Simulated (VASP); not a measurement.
All values below come from LDA (Ceperley-Alder, Perdew-Zunger), VASP's LDA PAW potentials (set 64) (plane waves; VASP).

The input files of a VASP run:

### POSCAR
```
CdTe
1
   -0.0000000000     3.1813706766     3.1813706766
    3.1813706766     0.0000000000     3.1813706766
    3.1813706766     3.1813706766    -0.0000000000
Cd Te
1 1
Direct
  0.0000000000   0.0000000000   0.0000000000
  0.2500000000   0.2500000000   0.2500000000
```

**KPOINTS**
```
Automatic mesh
0
Gamma
7 7 7
0 0 0
```

### INCAR
```
SYSTEM = CdTe
PREC = Accurate
ENCUT = 400
EDIFF = 1E-8
NELM = 100
ALGO = Normal
LREAL = .FALSE.
LASPH = .TRUE.
ISMEAR = 0
SIGMA = 0.05
LMAXMIX = 4
LWAVE = .FALSE.
LCHARG = .FALSE.
IBRION = 1
ISIF = 2
NSW = 30
EDIFFG = -0.001
```

POTCAR, in this order: Cd Te (LDA.64 set). Program: vasp_std.

Output of the run:

**OUTCAR**
```
 ion  position               nearest neighbor table
   1  0.000  0.000  0.000-   2 2.76   2 2.76   2 2.76   2 2.76
   2  0.250  0.250  0.250-   1 2.76   1 2.76   1 2.76   1 2.76
  LATTYP: Found a face centered cubic cell.
 ALAT       =     6.3627413532
 Subroutine PRICEL returns:
 Original cell was already a primitive cell.
 Subroutine GETGRP returns: Found 24 space group operations
The static configuration has the point symmetry T_d .
The dynamic configuration has the point symmetry T_d .
 Subroutine INISYM returns: Found 24 space group operations
 Subroutine IBZKPT returns following result:
 Found     20 irreducible k-points:

 Following reciprocal coordinates:
            Coordinates               Weight
  0.000000  0.000000  0.000000      1.000000
  0.142857  0.000000  0.000000      8.000000
  0.285714  0.000000  0.000000      8.000000
  0.428571  0.000000  0.000000      8.000000
  0.142857  0.142857  0.000000      6.000000
  0.285714  0.142857  0.000000     24.000000
  0.428571  0.142857  0.000000     24.000000
 -0.428571  0.142857  0.000000     24.000000
 -0.285714  0.142857  0.000000     24.000000
...
```

OSZICAR:
```
       N       E                     dE             d eps       ncg     rms          rms(c)
DAV:   1     0.874656858384E+02    0.87466E+02   -0.74084E+03   528   0.976E+02
DAV:   2    -0.281312078430E+01   -0.90279E+02   -0.87175E+02   605   0.256E+02
DAV:   3    -0.624966319046E+01   -0.34365E+01   -0.34308E+01   625   0.528E+01
DAV:   4    -0.628449876278E+01   -0.34836E-01   -0.34834E-01   742   0.466E+00
DAV:   5    -0.628457763393E+01   -0.78871E-04   -0.78871E-04   605   0.204E-01    0.662E+00
DAV:   6    -0.606530835260E+01    0.21927E+00   -0.45957E-01   575   0.975E+00    0.522E+00
DAV:   7    -0.604239172032E+01    0.22917E-01   -0.11161E-01   600   0.258E+00    0.184E+00
DAV:   8    -0.604042031628E+01    0.19714E-02   -0.11211E-02   535   0.154E+00    0.517E-01
DAV:   9    -0.604014154781E+01    0.27877E-03   -0.83814E-04   590   0.357E-01    0.146E-01
DAV:  10    -0.604012798026E+01    0.13568E-04   -0.10163E-04   573   0.977E-02    0.586E-02
DAV:  11    -0.604013107474E+01   -0.30945E-05   -0.22776E-05   600   0.530E-02    0.270E-02
DAV:  12    -0.604013034667E+01    0.72806E-06   -0.18597E-06   561   0.150E-02    0.135E-02
DAV:  13    -0.604013032986E+01    0.16819E-07   -0.86734E-07   580   0.678E-03    0.615E-03
DAV:  14    -0.604013031370E+01    0.16154E-07   -0.54607E-08   560   0.176E-03    0.252E-03
DAV:  15    -0.604013031145E+01    0.22499E-08   -0.10403E-08   330   0.683E-04
   1 F= -.60401303E+01 E0= -.60401303E+01  d E =-.604013E+01
```

**OUTCAR**
```
------------------------ aborting loop because EDIFF is reached ----------------------------------------
  FORCE on cell =-STRESS in cart. coord.  units (eV):
  Direction    XX          YY          ZZ          XY          YZ          ZX
  --------------------------------------------------------------------------------------
  Total        0.4151030      0.4151030      0.4151030     -0.0000000      0.0000000      0.0000000
  in kB       10.3274622     10.3274622     10.3274622     -0.0000000      0.0000000      0.0000000
  external PRESSURE =      10.3274622 kB  Pullay stress =       0.0000000 kB
  volume of cell :       64.40
      direct lattice vectors                 reciprocal lattice vectors
     0.000000000  3.181370677  3.181370677    -0.157164962  0.157164962  0.157164962
     3.181370677  0.000000000  3.181370677     0.157164962 -0.157164962  0.157164962
     3.181370677  3.181370677  0.000000000     0.157164962  0.157164962 -0.157164962
  FREE ENERGIE OF THE ION-ELECTRON SYSTEM (eV)
  ---------------------------------------------------
  free  energy   TOTEN  =        -6.0401303115 eV

  energy  without entropy=       -6.0401303115  energy(sigma->0) =       -6.04013031

 reached required accuracy - stopping structural energy minimisation
```
(Selected blocks of OUTCAR.)

OUTCAR:
```
 val. band max:        2.6850736343   @ k =   0.0000   0.0000   0.0000

 cond. band min:       3.4053311859   @ k =   0.0000   0.0000   0.0000


 Fermi energy:         2.9303548359

 k-point     1 :       0.0000    0.0000    0.0000
  band No.  band energies     occupation
      1      -8.8885      2.00000
      2      -5.8159      2.00000
      3      -5.8159      2.00000
      4      -5.8159      2.00000
      5      -5.5082      2.00000
      6      -5.5082      2.00000
      7       2.6851      2.00000
      8       2.6851      2.00000
      9       2.6851      2.00000
     10       3.4053      0.00000
     11       7.1426      0.00000
     12       7.1426      0.00000
     13       7.1426      0.00000

 k-point     2 :       0.1429    0.0000    0.0000
  band No.  band energies     occupation
      1      -8.8023      2.00000
      2      -5.7989      2.00000
      3      -5.7989      2.00000
      4      -5.7536      2.00000
      5      -5.5096      2.00000
      6      -5.5096      2.00000
      7       1.1224      2.00000
      8       2.4850      2.00000
      9       2.4850      2.00000
     10       4.4183      0.00000
     11       7.1949      0.00000
     12       7.4307      0.00000
     13       7.4307      0.00000

 k-point     3 :       0.2857    0.0000    0.0000
  band No.  band energies     occupation
      1      -8.6068      2.00000
      2      -5.7651      2.00000
      3      -5.7651      2.00000
      4      -5.5318      2.00000
      5      -5.5075      2.00000
      6      -5.5075      2.00000
      7      -0.6828      2.00000
      8       2.1057      2.00000
      9       2.1057      2.00000
     10       4.5735      0.00000
     11       7.7791      0.00000
     12       7.7791      0.00000
     13       8.3994      0.00000

 k-point     4 :       0.4286    0.0000    0.0000
  band No.  band energies     occupation
      1      -8.4516      2.00000
      2      -5.7437      2.00000
      3      -5.7437      2.00000
...
```

Unless said otherwise, spin-orbit coupling is left out, though it shifts the bands of the heavy elements here.

The compound is CdTe in the zinc blende structure. This cell is one point of a volume scan, at 0.98 of the reference volume. The start is the result of an earlier pass.
